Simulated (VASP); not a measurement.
OSZICAR of a VASP run on NaF (rock salt):

File OSZICAR:
```
       N       E                     dE             d eps       ncg     rms          rms(c)
DAV:   1     0.129266190192E+03    0.12927E+03   -0.92520E+03  1238   0.189E+03
DAV:   2    -0.275347847321E+01   -0.13202E+03   -0.12109E+03  1299   0.429E+02
DAV:   3    -0.922441940776E+01   -0.64709E+01   -0.64533E+01  1415   0.942E+01
DAV:   4    -0.928190314640E+01   -0.57484E-01   -0.57474E-01  1367   0.937E+00
DAV:   5    -0.928239820741E+01   -0.49506E-03   -0.49506E-03  1397   0.906E-01    0.505E+00
DAV:   6    -0.851541644531E+01    0.76698E+00   -0.28870E+00  1589   0.216E+01    0.167E+00
DAV:   7    -0.850146771263E+01    0.13949E-01   -0.29693E-02  1262   0.278E+00    0.100E+00
DAV:   8    -0.849821419524E+01    0.32535E-02   -0.17705E-02  1271   0.331E+00    0.103E-01
DAV:   9    -0.849860886069E+01   -0.39467E-03   -0.28557E-03  1589   0.639E-01    0.637E-02
DAV:  10    -0.849856213138E+01    0.46729E-04   -0.26645E-04  1286   0.278E-01    0.147E-02
DAV:  11    -0.849856129708E+01    0.83430E-06   -0.21584E-05  1373   0.564E-02    0.302E-03
DAV:  12    -0.849856127871E+01    0.18368E-07   -0.54362E-07  1057   0.932E-03
   1 F= -.60525793E+01 E0= -.60525793E+01  d E =-.605258E+01
```

Q: Which electronic solver shows in the log?

A: It is blocked Davidson (ALGO = Normal, or the opening steps of other solvers). The INCAR had ALGO = Normal.

Q: Can the final energy be trusted as converged?

A: The calculation finished and met its thresholds. It stopped with EDIFF = 1E-6, NELM = 100, NSW = 40 and EDIFFG = -0.02 after 1 ionic step (PBEsol GGA, plane waves, VASP's PBE PAW potentials (set 64)).

The compound is NaF in the rock salt structure. This run is itself a relaxation under an external pressure of 20 GPa, so F in the last line is the enthalpy E + PV (-6.0526 eV), while the energy alone is that of the last DAV line (-8.4986 eV).
